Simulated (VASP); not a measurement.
Input:

```xyz
2
Lattice="0.0000 2.3387 2.3560 2.3820 0.0000 2.3560 2.3820 2.3387 0.0000" Properties=species:S:1:pos:R:3 pbc="T T T"
Hf     0.0000     0.0000     0.0000
C      2.4251     2.3387     2.3560
```

All values below come from PBE GGA, VASP's PBE PAW potentials (set 64) (plane waves; VASP 6.6.1). Numerical set-up: 520 eV cut-off, 12×12×12 Γ-centred mesh, first-order Methfessel-Paxton smearing of 0.10 eV, potentials Hf_pv C.

Which forces act on the atoms, in eV/Å?

| atom | Fx | Fy | Fz |
|---|---|---|---|
| Hf1 | 0.224 | 0.000 | 0.000 |
| C2 | -0.224 | 0.000 | 0.000 |

Give the stress tensor in GPa (positive for a compressed cell).

```
-12.52    0.00    0.00
  0.00   -6.98    0.00
  0.00    0.00   -9.45
```
The pressure is its mean diagonal, -9.65 GPa.

The compound is HfC in the rock salt structure. The cell was not relaxed at this level, atoms are displaced from their ideal sites.
